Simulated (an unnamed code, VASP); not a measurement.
# TiTe2: VASP beside the unnamed code

One calculation is typed for both programs; each brings its own data sets and cutoff. How far apart do they land? The cell is taken from a series of runs on this material, whose earlier steps may have relaxed, scaled, displaced or heated it; both programs get it as it stands.

Calculated with the unnamed code; plane waves, with VASP 6.6.1 beside it; zone-centre phonons at PBE.

## 1. The starting structure

The cell holds 3 atoms: 1 Ti and 2 Te. Cell: a = 3.673 Å, b = 3.673 Å, c = 31.000 Å, α = 90.0°, β = 90.0°, γ = 120.0°. Vacuum lies along c.

## 2. The unnamed code: zone-centre phonons, PBE

The unnamed code runs on its PAW soft_1 files.

Second derivatives magnify differences that forces hide, and they need a tight electronic threshold.

input.yaml reads:

```yaml
crystal:
  lattice:
    - [3.6729112144, 0.0, 0.0]
    - [-1.8364556072, 3.1808344176, 0.0]
    - [0.0, 0.0, 31.0]
  atoms:
    - { symbol: Ti, position: [0.3333333333, 0.6666666667, 0.3225806452] }
    - { symbol: Te, position: [0.6666666667, 0.3333333333, 0.3809431971] }
    - { symbol: Te, position: [0.6666666667, 0.3333333333, 0.2642180933] }
  periodic: [true, true, false]
kpoints:
  mp_grid: { grid: [12, 12, 1] }
hamiltonian:
  xc: pbe
  pseudopotentials: { kind: paw, paw: { folder: soft_1 } }
scf:
  occupations: { method: gaussian, width: 0.01 }
output:
  eigenvalues: true
phonons:
  method: dfpt
```

The run is started by

```sh
> dft run input.yaml --threads 4 --pin off --max-ram 16384MiB --backend cpu --events-out ev --progress --plain --runs-dir out
```

Numbers of over 12 decimals in the logs are rounded to 6 here.

Output:

```text
Warning: crystal.symmetry: narrowed to the stabiliser of the run's FFT grids — unitary ops 12 → 6. A phonons.method: dfpt run fills in the rows of the dynamical matrix that it does not solve by its symmetry operations, which is exact only for operations that map its FFT grids onto themselves: filled in by any other, the frequencies could depend on the order in which like atoms are typed, or, by more than the grids' own error, on where the crystal sits among the grids' points. Excluded: 6 operations. The run can therefore solve more perturbations, solve them on more k-points, or both, and cost more. [rest of the remark cut]
Engine: dft, aarch64-unknown-linux-gnu
Pseudopotentials: kind: paw
Pseudopotential: Ti, paw, valence charge 12, recommended cutoff 420 eV (normal), soft_1/Ti.paw
Pseudopotential: Te, paw, valence charge 16, recommended cutoff 420 eV (normal), soft_1/Te.paw
Functional definition: PBE
  parameter kappa = 0.804
  parameter beta = 0.066725
  exchange = pbe_x(kappa = kappa, mu = beta*pi^2/3)
  correlation = pbe_c(beta = beta)
Crystal: 3 atoms, lattice volume = 362.171 Å³
Basis set: ecut = 420 eV, 7039 PW (Γ), exchange–correlation on 50×50×432 points (8 copies of the dense FFT grid, shifted against one another)
Bands: 27, of which v1, the nominal top of the filled ones, is band 22 counted from 1 (21 counted from 0)
Symmetry: 12 space group operations
k-points: 43 of 144 (irreducible under 2 space group operations, time reversal used)
Non-local potential: Ti, projectors of the file, l = 0: 3, l = 1: 2, l = 2: 3, l = 3: 1
Non-local potential: Te, projectors of the file, l = 0: 2, l = 1: 2, l = 2: 2, l = 3: 1
PAW form: soft (Blöchl's): semilocal exchange-correlation on the pseudo side does not see the compensation charge
PAW one-centre angular grid: Ti, 590 points (default); XC on 64 Gauss nodes
PAW one-centre angular grid: Te, 590 points (default); XC on 64 Gauss nodes
Initial density: superposition of atomic densities (neutral atoms: chi_scale 0, normalization atom)
Initial wavefunctions: pseudopotential atomic-orbital guess
Functional: x = pbe(κ = 0.804, μ = 0.219515), c = pbe(β = 0.066725)
SCF iter   1: F=—  HF=-16461.834268 eV  |F-HF|=—  |Δ(HF+E_count)|=         —  Δρ=1.42e-2  dr2=1.69e0  ethr=3.10e-3  ⟨swp⟩=16.8  Hψ=8691  notcnv=0
preconditioner: auto → LDOS  [insulator: Δε(μ)=0.063 eV  Ē_g=6.226 eV  σ=0.010 eV  W_gap=0.73  n_scr=18 (ndim 8)  ℏωp=7.8 eV  f_vac=0.743  D(μ)=5.12/eV (n_scr^D=14)  ε∞_Penn≈2.6  β→1.0]
SCF iter   2: F=—  HF=-16461.622801 eV  |F-HF|=—  |Δ(HF+E_count)|=   2.11e-1  Δρ=8.09e-3  dr2=7.90e-1  ethr=3.10e-3  ⟨swp⟩=4.9  Hψ=3219  notcnv=0  defer=39
SCF iter   3: F=—  HF=-16461.527353 eV  |F-HF|=—  |Δ(HF+E_count)|=   9.54e-2  Δρ=2.18e-3  dr2=3.72e-2  ethr=1.79e-3  ⟨swp⟩=4.5  Hψ=2912  notcnv=0  defer=39
SCF iter   4: F=—  HF=-16461.522094 eV  |F-HF|=—  |Δ(HF+E_count)|=   5.26e-3  Δρ=6.66e-4  dr2=2.00e-3  ethr=8.45e-5  ⟨swp⟩=4.3  Hψ=2738  notcnv=0  defer=39
SCF iter   5: F=—  HF=-16461.522216 eV  |F-HF|=—  |Δ(HF+E_count)|=   1.23e-4  Δρ=2.32e-4  dr2=1.80e-4  ethr=4.55e-6  ⟨swp⟩=3.9  Hψ=2674  notcnv=0  defer=39
SCF iter   6: F=—  HF=-16461.522254 eV  |F-HF|=—  |Δ(HF+E_count)|=   3.75e-5  Δρ=6.06e-5  dr2=1.44e-5  ethr=4.09e-7  ⟨swp⟩=3.3  Hψ=2580  notcnv=0  defer=39
SCF iter   7: F=—  HF=-16461.522277 eV  |F-HF|=—  |Δ(HF+E_count)|=   2.31e-5  Δρ=2.09e-5  dr2=2.09e-6  ethr=3.27e-8  ⟨swp⟩=3.2  Hψ=1921  notcnv=0  defer=39
SCF iter   8: F=—  HF=-16461.522339 eV  |F-HF|=—  |Δ(HF+E_count)|=   6.21e-5  Δρ=5.54e-6  dr2=1.17e-7  ethr=4.76e-9  ⟨swp⟩=3.5  Hψ=2412  notcnv=0  defer=39
SCF iter   9: F=—  HF=-16461.522339 eV  |F-HF|=—  |Δ(HF+E_count)|=   3.02e-7  Δρ=1.55e-6  dr2=6.93e-9  ethr=2.66e-10  ⟨swp⟩=3.0  Hψ=2355  notcnv=0  defer=39
SCF iter  10: F=—  HF=-16461.522339 eV  |F-HF|=—  |Δ(HF+E_count)|=   2.22e-8  Δρ=2.03e-7  dr2=1.16e-10  ethr=1.58e-11  ⟨swp⟩=3.8  Hψ=2688  notcnv=0  defer=39
SCF iter  11: F=-16461.522339 eV  HF=-16461.522339 eV  |F-HF|=2.51e-10  |Δ(HF+E_count)|=   3.10e-9  Δρ=5.18e-8  dr2=9.17e-12  ethr=1.00e-12  ⟨swp⟩=20.9  Hψ=8911  notcnv=0
SCF 1 converged in 11 iterations: F = -16461.522339 eV  dr2 = 9.17e-12
  greatest PAW one-centre occupation: 0.999 electrons in one spin orbital (limit 2), on the Ti atom at site 0 (counted from 0), in its partial waves of l = 0
DFPT response loops at Γ: preconditioner auto → none (partly filled bands, converged f_vac=0.749); β = 0.50; Broyden in place of MSR1
SCF converged after 11 iterations
Free energy (F): -16461.522339 eV
Harris-Foulkes:  -16461.522339 eV  (|F-HF|=2.51e-10)
Internal energy: -16461.522093 eV  (E = F + TS)
E sigma→0 (E₀):  -16461.522216 eV
Entropy (-TS):   -0.000247 eV (-0.082 meV/atom)
Fermi energy:    -5.105569 eV
--- Per-component energies (eV) ---
  E_band       = -1328.421440
  E_kinetic    = 624.941754
  E_local      = -92260.827980  (includes V_loc(G=0)·N_el)
  E_nonlocal   = 193.786099
  E_hartree    = 45715.155116
  E_xc         = -360.675278
  E_vxc        = -348.775165  (∫ρ·V_xc dr)
  E_paw        = -10385.968455  (= ΣΔE_a)
  E_vpaw       = -967.856325  (= ΣTr[D̂ρ^β])
  E_aug_tail   = 0.000106  (compensation charges beyond the density's cutoff)
  E_ewald      = 40012.066545
  E_smearing   = -0.000247  (= −TS)
  E_closure    = 0.000000  (closes the sum)
  Σ components = -16461.522339   (vs F -16461.522339, Δ=0.00e0)
--- Band table (eV; the first three rows and the last of 43) ---
  k-point 0: bands = [... 18 lower, -5.8219, -5.8219, -5.1050, -5.1050, -4.4301, -2.2490, -2.2490, -2.1137, ... 1 higher]
  k-point 1: bands = [... 18 lower, -6.0839, -5.7879, -5.2365, -5.2240, -4.4498, -2.5602, -2.5018, -2.2698, ... 1 higher]
  k-point 2: bands = [... 18 lower, -6.5693, -5.6973, -5.6714, -5.5144, -4.5579, -3.0302, -2.9087, -2.6279, ... 1 higher]
  k-point 42: bands = [... 18 lower, -7.7984, -7.3251, -7.2197, -5.9426, -4.5790, -3.3110, -3.2126, -2.8528, ... 1 higher]
--- Phonons (Γ-DFPT): 6 representative perturbations + reference, on 43 of 144 k-points (Σ response iterations 36) ---
  ASR residual: 5.740e-5 → 0.000e0 eV/Å²; symmetrization residual: 1.394e-5 eV/Å²
  The last average, over the group as it would stand without the narrowing to the FFT grids, took up to 5.379e-6 eV/Å² of the zone centre's force constants
  ASR residual per site (eV/Å²): 5.74e-5 7.99e-6 3.50e-6
  Γ frequencies (cm⁻¹): -176.23 -176.23 0.00 0.00 0.00 60.75 60.75 139.04 265.75
  non-analytic LO–TO correction: not included (Born effective charges unavailable; polar crystals: no LO–TO splitting at Γ)
```

It took 2 min on 4 threads of Arm Neoverse V1, shared host; peak memory 1.7 GiB.

[end of part 1 of 2]

[Lines on the potential files, build, host, timing and source positions are cut from VASP's logs without a mark.]

[Logs are printed without paths, hosts, clocks, repeated set-up lines and the standing remarks that a program may print on its own settings, such as how far it seeks lower states.]

[Hosts, paths, dates, database ids (printed as entryN), source tags and the programs' standing remarks are cut or masked in the printed files.]
